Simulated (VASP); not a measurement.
# YP3 (P1) in VASP: a series of runs

One crystal, YP3, is run at these levels: PBE; tasks: single point.

All numbers are computed with VASP 6.6.1; they aren't measurements. Logs are shortened: lines on timing, memory, paths and dates and some standing lists are left out, and cuts for length are marked.

### Step 1. The crystal as given

The typed cell holds 12 atoms: a = 6.574 Å, b = 6.570 Å, c = 8.362 Å, α = 112.63°, β = 90.59°, γ = 119.69°.

The cell was built by a generator and needn't be a form met in nature.

### Step 2. Single point, PBE

The input, INCAR:

```
ALGO     = Fast           # electronic algorithm
EDIFF    = 1E-6           # SCF threshold, eV
ENCUT    = 520            # plane-wave cutoff, eV
GGA      = PE             # functional
ISIF     = 2              # what is computed and relaxed
ISMEAR   = -1             # smearing method
LASPH    = T              # aspherical terms in the spheres
LCHARG   = F              # write CHGCAR
LREAL    = F              # projectors in reciprocal space
LWAVE    = F              # write WAVECAR
NBANDS   = 51             # bands
NELM     = 100            # most SCF steps
PREC     = Accurate       # precision mode
SIGMA    = 0.1            # smearing width, eV
```

The input, KPOINTS:

```
k-points
0
Gamma
  3 3 2
```

The input, POSCAR:

```
YP3
1.0
    6.5735820000      0.0187570000     -0.0281970000
   -3.2705470000      5.6979230000      0.0336190000
   -0.0429970000     -3.7791510000      7.4596390000
Y P
3 9
Direct
    0.0876097821      0.0765758837      0.0247473006
    0.2009732039      0.3745895771      0.6419521795
    0.7687480309      0.5918689647      0.3752576158
    0.4879901358      0.0364370063      0.9962609293
    0.9646534587      0.4931492307      0.9772513321
    0.4755412105      0.5393044828      0.0173147733
    0.2908542891      0.6464018877      0.3403671187
    0.7817662720      0.0676359017      0.3207269966
    0.3089621931      0.0701002375      0.3386559466
    0.2236317529      0.9706642895      0.6849893114
    0.6674936652      0.3675639306      0.6493530300
    0.7148696264      0.9907656334      0.6513137739
```

Potentials or basis: VASP PAW PBE potentials, release 64 (Y_sv, P).

Launch:

```
cat potpaw_PBE.64/Y_sv/POTCAR potpaw_PBE.64/P/POTCAR > POTCAR
mpirun -np 1 vasp_std > vasp.out
```

OUTCAR:

```text
EDIFF = 1E-6
   ENCUT = 520
   GGA = PE
   ISIF = 2
   ISMEAR = -1
   LASPH = T
   LREAL = F
   NELM = 100
   PREC = Accurate

 ion  position               nearest neighbor table
   1  0.088  0.077  0.025-   4 2.78   6 2.87  10 2.92   9 3.01   7 3.18   8 3.20   5 3.35   5 3.36
                            12 3.63   3 4.14   2 4.25
   2  0.201  0.375  0.642-  10 2.88   9 2.91  12 2.96   8 3.01  11 3.09   6 3.10   5 3.24  11 3.49
                             7 3.51   4 3.62   3 4.01   1 4.25   3 4.28
   3  0.769  0.592  0.375-  12 2.93  10 3.06  11 3.09   9 3.14   8 3.29   7 3.30   4 3.33   8 3.34
                             6 3.35   7 3.36   9 3.51   5 3.52   2 4.01   1 4.14   2 4.28
   4  0.488  0.036  0.996-   1 2.78  10 2.88   3 3.33   2 3.62
   5  0.965  0.493  0.977-  11 2.93  12 2.94   2 3.24   1 3.35   1 3.36   3 3.52
   6  0.476  0.539  0.017-   1 2.87   7 2.95   8 2.96   2 3.10   3 3.35
   7  0.291  0.646  0.340-   9 2.73   6 2.95  12 2.95   1 3.18   3 3.30   3 3.36   2 3.51
   8  0.782  0.068  0.321-   6 2.96   2 3.01   1 3.20   3 3.29   3 3.34
   9  0.309  0.070  0.339-   7 2.73  11 2.74   2 2.91   1 3.01   3 3.14   3 3.51
  10  0.224  0.971  0.685-   4 2.88   2 2.88  11 2.91   1 2.92   3 3.06
  11  0.667  0.368  0.649-  12 2.65   9 2.74  10 2.91   5 2.93   3 3.09   2 3.09   2 3.49
  12  0.715  0.991  0.651-  11 2.65   3 2.93   5 2.94   7 2.95   2 2.96   1 3.63

  LATTYP: Found a triclinic cell.
 ALAT       =     6.5699265164
 B/A-ratio  =     1.0049290768
 C/A-ratio  =     1.2808177061
 COS(alpha) =     0.0011678351
 COS(beta)  =     0.3983355334
 COS(gamma) =     0.5018974968

  Lattice vectors:

 A1 = (   3.2705470000,  -5.6979230000,  -0.0336190000)
 A2 = (  -3.3030350000,  -5.7166800000,  -0.0054220000)
 A3 = (   3.3135440000,  -1.9187720000,  -7.4932580000)

Analysis of symmetry for initial positions (statically):
=====================================================================
 Subroutine PRICEL returns:
 Original cell was already a primitive cell.

 Routine SETGRP: Setting up the symmetry group for a
 triclinic supercell.

 Subroutine GETGRP returns: Found  1 space group operations
 (whereof  1 operations were pure point group operations)
 out of a pool of  2 trial point group operations.

The static configuration has the point symmetry C_1 .

Analysis of symmetry for dynamics (positions and initial velocities):
=====================================================================
 Subroutine PRICEL returns:
 Original cell was already a primitive cell.

 Routine SETGRP: Setting up the symmetry group for a
 triclinic supercell.

 Subroutine GETGRP returns: Found  1 space group operations
 (whereof  1 operations were pure point group operations)
 out of a pool of  2 trial point group operations.

The dynamic configuration has the point symmetry C_1 .

 Subroutine INISYM returns: Found  1 space group operations
 (whereof  1 operations are pure point group operations),
 and found     1 'primitive' translations

----------------------------------------------------------------------------------------

                                     Primitive cell

  volume of cell :     280.3438

  direct lattice vectors                    reciprocal lattice vectors
     6.573582000  0.018757000 -0.028197000     0.152068622  0.087020479  0.044962233
    -3.270547000  5.697923000  0.033619000    -0.000118996  0.174911416  0.088611733
    -0.042997000 -3.779151000  7.459639000     0.000575347 -0.000459356  0.133825345

  length of vectors
     6.573669235  6.569926516  8.362418611     0.180884029  0.196076661  0.133827370

  position of ions in fractional coordinates (direct lattice)
     0.087609782  0.076575884  0.024747301
     0.200973204  0.374589577  0.641952180
     0.768748031  0.591868965  0.375257616
     0.487990136  0.036437006  0.996260929
     0.964653459  0.493149231  0.977251332
     0.475541210  0.539304483  0.017314773
     0.290854289  0.646401888  0.340367119
     0.781766272  0.067635902  0.320726997
     0.308962193  0.070100238  0.338655947
     0.223631753  0.970664290  0.684989311
     0.667493665  0.367563931  0.649353030
     0.714869626  0.990765633  0.651313774

  ion indices of the primitive-cell ions
   primitive index   ion index
                 1           1
                 2           2
                 3           3
                 4           4
                 5           5
                 6           6
                 7           7
                 8           8
                 9           9
                10          10
                11          11
                12          12

----------------------------------------------------------------------------------------

 KPOINTS: k-points

Automatic generation of k-mesh.
 Grid dimensions read from file:
 generate k-points for:    3    3    2

 Generating k-lattice:

  Cartesian coordinates                     Fractional coordinates (reciprocal lattice)
     0.050689541  0.029006826  0.014987411     0.333333333 -0.000000000  0.000000000
    -0.000039665  0.058303805  0.029537244    -0.000000000  0.333333333  0.000000000
     0.000287673 -0.000229678  0.066912672     0.000000000  0.000000000  0.500000000

  Length of vectors
     0.060294676  0.065358887  0.066913685

  Shift w.r.t. Gamma in fractional coordinates (k-lattice)
     0.000000000  0.000000000  0.000000000

 Subroutine IBZKPT returns following result:
 ===========================================

 Found     10 irreducible k-points:

 Following reciprocal coordinates:
            Coordinates               Weight
  0.000000  0.000000  0.000000      1.000000
  0.333333  0.000000  0.000000      2.000000
 -0.000000  0.333333  0.000000      2.000000
  0.333333  0.333333 -0.000000      2.000000
 -0.333333  0.333333 -0.000000      2.000000
 -0.000000  0.000000  0.500000      1.000000
  0.333333 -0.000000  0.500000      2.000000
  0.000000  0.333333  0.500000      2.000000
  0.333333  0.333333  0.500000      2.000000
 -0.333333  0.333333  0.500000      2.000000
   k-points           NKPTS =     10   k-points in BZ     NKDIM =     10   number of bands    NBANDS=     51
   number of dos      NEDOS =    301   number of ions     NIONS =     12
   total plane-waves  NPLWV = 160000
   dimension x,y,z NGX =    50 NGY =   50 NGZ =   64
   dimension x,y,z NGXF=   100 NGYF=  100 NGZF=  128
   ions per type =               3   9
   NGX,Y,Z   is equivalent  to a cutoff of  12.64, 12.65, 12.72 a.u.
   NGXF,Y,Z  is equivalent  to a cutoff of  25.29, 25.30, 25.45 a.u.
 SYSTEM =  unknown system
   PREC   = accura    normal or accurate (medium, high low for compatibility)
   ISTART =      0    job   : 0-new  1-cont  2-samecut
   ICHARG =      2    charge: 1-file 2-atom 10-const
   ISPIN  =      1    spin polarized calculation?
   LNONCOLLINEAR =      F non collinear calculations
   LSORBIT =      F    spin-orbit coupling
   LASPH  =      T    aspherical Exc in radial PAW
   ENCUT  =  520.0 eV  38.22 Ry    6.18 a.u.  12.22 12.22 15.55*2*pi/ulx,y,z
   NELM   =    100;   NELMIN=  2; NELMDL= -5     # of ELM steps
   EDIFF  = 0.1E-05   stopping-criterion for ELM
   LREAL  =      F    real-space projection
   EDIFFG = 0.1E-04   stopping-criterion for IOM
   NSW    =      0    number of steps for IOM
   IBRION =     -1    ionic relax: 0-MD 1-quasi-New 2-CG
   NFREE  =      0    steps in history (QN), initial steepest desc. (CG)
   ISIF   =      2    stress and relaxation
   ISYM   =      2    0-nonsym 1-usesym 2-fastsym
   POTIM  = 0.5000    time-step for ionic-motion
   TEBEG  =    0.0;   TEEND  =   0.0 temperature during run
   PSTRESS=    0.0 pullay stress
   NELECT =      78.0000    total number of electrons
   NUPDOWN=      -1.0000    fix difference up-down
   EMIN   =  10.00;   EMAX   =-10.00  energy-range for DOS
   EFERMI =   0.00;   METHOD = LEGACY
   ISMEAR =    -1;   SIGMA  =   0.10  broadening in eV -4-tet -1-fermi 0-gaus
   EFERMI_NEDOS =   21; number of points for ismear=-14 and -15
   IALGO  =     68    algorithm
   IMIX   =      4    mixing-type and parameters
     AMIX     =   0.40;   BMIX     =  1.00
     AMIX_MAG =   1.60;   BMIX_MAG =  1.00
  volume/ion in A,a.u.               =      23.36       157.65
  Fermi-wavevector in a.u.,A,eV,Ry     =   1.068750  2.019644 15.540929  1.142226
  Thomas-Fermi vector in A             =   2.204408
   LORBIT       =      0    0 simple, 1 ext, 2 COOP (PROOUT), +10 PAW based schemes
   GGA     = PE    functional components
   LHFCALC =     F    Hartree Fock is set to
   AEXX    =    0.0000 exact exchange contribution
   IVDW    =     0    specifies the selected vdW correction
   LEPSILON=     F    determine dielectric tensor
   LRPA    =     F    only Hartree local field effects (RPA)
 non-spin polarized calculation
 RMM-DIIS sequential band-by-band and
  energy-cutoff  :      520.00
  volume of cell :      280.34
 maximum number of plane-waves:      7558
 NGX is ok and might be reduce to    50
   NGX = 25   NGY = 25   NGZ = 31

 number of electron      78.0000000 magnetization

 Free energy of the ion-electron system (eV)
  ---------------------------------------------------
  ext. energy  EPLUGINS =         0.00000000
  ---------------------------------------------------
  free energy    TOTEN  =       -67.11306367 eV

  energy without entropy =      -66.82187278  energy(sigma->0) =      -66.96746822

 E-fermi :   4.6333     XC(G=0):  -9.7093

 val. band max:        4.6056439312   @ k =  -0.0000   0.0000   0.5000
 cond. band min:       4.6712799757   @ k =   0.3333   0.3333  -0.0000
 fundamental gap:      0.0656360445
 Fermi energy:         4.6333233563

 k-point     1 :       0.0000    0.0000    0.0000
  band No.  band energies     occupation
      1     -38.8586      2.00000
      2     -38.5196      2.00000
      3     -38.4156      2.00000
      4     -18.8033      2.00000
      5     -18.7845      2.00000
      6     -18.7685      2.00000
[... 529 lines left out ...]
     50       7.2070      0.00000
     51       7.4741      0.00000

------------------------ aborting loop because EDIFF is reached ----------------------------------------

  FORCE on cell =-STRESS in cart. coord.  units (eV):
  Direction    XX          YY          ZZ          XY          YZ          ZX
  --------------------------------------------------------------------------------------
  -------------------------------------------------------------------------------------
  Total      -18.1274884    -20.5528348    -21.0364287      3.1055677     -1.3357875     -2.0442155
  in kB     -103.5993944   -117.4603557   -120.2241162     17.7484559     -7.6340842    -11.6827814
  external PRESSURE =    -113.7612888 kB  Pullay stress =       0.0000000 kB

 VOLUME and BASIS-vectors are now :
 -----------------------------------------------------------------------------
  energy-cutoff  :      520.00
  volume of cell :      280.34
      direct lattice vectors                 reciprocal lattice vectors
     6.573582000  0.018757000 -0.028197000     0.152068622  0.087020479  0.044962233
    -3.270547000  5.697923000  0.033619000    -0.000118996  0.174911416  0.088611733
    -0.042997000 -3.779151000  7.459639000     0.000575347 -0.000459356  0.133825345

 POSITION                                       TOTAL-FORCE (eV/Angst)
 -----------------------------------------------------------------------------------
      0.32440      0.34444      0.18471        -0.486977      0.018366      0.205455
      0.06840     -0.28788      4.79566        -0.054786      0.033442      0.409260
      3.10156      1.96869      2.79751         0.196236      0.009048     -0.516748
      3.04584     -3.54825      7.41921         0.318164      0.189335     -0.229202
      4.68634     -0.86516      7.27932         0.020877     -0.176092     -0.436726
      1.36144      3.01640      0.13388         0.033081      0.138439      0.561548
     -0.21677      2.40231      2.55255         0.039055      0.485208     -0.102073
      4.90401     -0.81203      2.37274         0.064941      0.060826     -0.472420
      1.78716     -0.87461      2.51990         0.350199     -0.285545     -0.003466
     -1.73399      2.94629      5.13610        -0.000826     -0.251676      0.387554
      3.15777     -0.34713      4.83748         0.315130     -0.794265     -0.008601
      1.43090      3.19730      4.87172        -0.795093      0.572913      0.205420
 -----------------------------------------------------------------------------------
    total drift:                                0.000740     -0.000399      0.000281

  FREE ENERGIE OF THE ION-ELECTRON SYSTEM (eV)
  ---------------------------------------------------
  free  energy   TOTEN  =       -67.1130636735 eV

  energy  without entropy=      -66.8218727759  energy(sigma->0) =      -66.96746822
```

It took 6.2 min on 1 thread of Intel Xeon Platinum 8488C (Sapphire Rapids), shared host; peak memory 0.44 GiB.

Results:

```
Free energy            : -67.1131 eV
Pressure               : -11.4 GPa
Largest force          : 1.001 eV/Å
Band gap on the k mesh : none (metal or under the smearing width)
```

Forces on the atoms (eV/Å):
```
Y   -0.487  0.018  0.205
Y   -0.055  0.033  0.409
Y    0.196  0.009 -0.517
P    0.318  0.189 -0.229
P    0.021 -0.176 -0.437
P    0.033  0.138  0.562
P    0.039  0.485 -0.102
P    0.065  0.061 -0.472
P    0.350 -0.286 -0.003
P   -0.001 -0.252  0.388
P    0.315 -0.794 -0.009
P   -0.795  0.573  0.205
```

Caveat: the k mesh is coarse (spacing up to 0.42 Å⁻¹), so the values aren't converged; forces of over 1 eV/Å show positions far from the minimum, so gaps and moduli don't describe the material at rest.

(Part 1 of 2 ends here.)
